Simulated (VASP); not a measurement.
Calculation: PBE GGA, VASP's PBE PAW potentials (set 64) (plane waves; VASP).

Input for VASP

KPOINTS:
```
Automatic mesh
0
Gamma
8 8 8
0 0 0
```

**POSCAR**
```
Ni3Si
1
    3.5035675767     0.0000000000     0.0000000000
    0.0000000000     3.5035675767     0.0000000000
    0.0000000000     0.0000000000     3.5035675767
Si Ni
1 3
Direct
  0.0000000000   0.0000000000   0.0000000000
  0.0000000000   0.5000000000   0.5000000000
  0.5000000000  -0.0071355838   0.5000000000
  0.5000000000   0.5000000000   0.0000000000
```

### INCAR
```
ALGO  =  Normal
EDIFF  =  1E-7
ENCUT  =  480
GGA  =  PE
ISIF  =  2
ISMEAR  =  1
LASPH  =  .TRUE.
LCHARG  =  .FALSE.
LMAXMIX  =  4
LREAL  =  .FALSE.
LWAVE  =  .FALSE.
NELM  =  100
PREC  =  Accurate
SIGMA  =  0.1
SYSTEM  =  Ni3Si
```

POTCAR, in this order: Si Ni (PBE.64 set). Program: vasp_std.

The run wrote:

File OSZICAR:
```
       N       E                     dE             d eps       ncg     rms          rms(c)
DAV:   1     0.194520297259E+03    0.19452E+03   -0.15058E+04  3166   0.204E+03
DAV:   2    -0.167771405052E+02   -0.21130E+03   -0.20380E+03  3150   0.363E+02
DAV:   3    -0.271440026717E+02   -0.10367E+02   -0.99482E+01  3433   0.107E+02
DAV:   4    -0.273918428804E+02   -0.24784E+00   -0.24585E+00  3676   0.146E+01
DAV:   5    -0.274010218044E+02   -0.91789E-02   -0.91703E-02  3737   0.263E+00    0.196E+01
DAV:   6    -0.272118499929E+02    0.18917E+00   -0.55783E+01  3656   0.122E+02    0.170E+01
DAV:   7    -0.237358387400E+02    0.34760E+01   -0.16340E+01  3473   0.674E+01    0.409E+00
DAV:   8    -0.236940116404E+02    0.41827E-01   -0.69209E-01  3253   0.645E+00    0.144E+00
DAV:   9    -0.236767583163E+02    0.17253E-01   -0.33584E-02  4301   0.263E+00    0.569E-01
DAV:  10    -0.236746385887E+02    0.21197E-02   -0.33045E-03  4582   0.787E-01    0.264E-01
DAV:  11    -0.236746039620E+02    0.34627E-04   -0.19875E-03  4442   0.160E+00    0.258E-01
DAV:  12    -0.236741548882E+02    0.44907E-03   -0.10637E-03  4866   0.108E+00    0.511E-02
DAV:  13    -0.236741464322E+02    0.84560E-05   -0.95649E-05  3976   0.123E-01    0.158E-02
DAV:  14    -0.236741443087E+02    0.21235E-05   -0.10679E-05  4461   0.469E-02    0.649E-03
DAV:  15    -0.236741442169E+02    0.91788E-07   -0.58640E-07  3371   0.942E-03
   1 F= -.23674144E+02 E0= -.23674607E+02  d E =0.138905E-02
```

### OUTCAR
```
------------------------ aborting loop because EDIFF is reached ----------------------------------------
  FORCE on cell =-STRESS in cart. coord.  units (eV):
  Direction    XX          YY          ZZ          XY          YZ          ZX
  --------------------------------------------------------------------------------------
  Total        0.1527342      0.1541444      0.1527342      0.0000000     -0.0000000      0.0000000
  in kB        5.6900420      5.7425774      5.6900420      0.0000000     -0.0000000      0.0000000
  external PRESSURE =       5.7075538 kB  Pullay stress =       0.0000000 kB
  volume of cell :       43.01
      direct lattice vectors                 reciprocal lattice vectors
     3.503567577  0.000000000  0.000000000     0.285423352  0.000000000  0.000000000
     0.000000000  3.503567577  0.000000000     0.000000000  0.285423352  0.000000000
     0.000000000  0.000000000  3.503567577     0.000000000  0.000000000  0.285423352
 POSITION                                       TOTAL-FORCE (eV/Angst)
 -----------------------------------------------------------------------------------
      0.00000      0.00000      0.00000        -0.000000      0.011797      0.000000
      0.00000      1.75178      1.75178        -0.000000     -0.162739      0.000000
      1.75178      3.47857      1.75178         0.000000      0.313681     -0.000000
      1.75178      1.75178      0.00000        -0.000000     -0.162739      0.000000
 -----------------------------------------------------------------------------------
    total drift:                                0.000000     -0.000010     -0.000004
  FREE ENERGIE OF THE ION-ELECTRON SYSTEM (eV)
  ---------------------------------------------------
  free  energy   TOTEN  =       -23.6741442169 eV

  energy  without entropy=      -23.6755332634  energy(sigma->0) =      -23.67460723
```
(Selected blocks of OUTCAR.)

The compound is Ni3Si in the L1_2 structure. This cell was strained or had an atom moved on purpose. The run is not spin-polarised, so no magnetic state was tried.
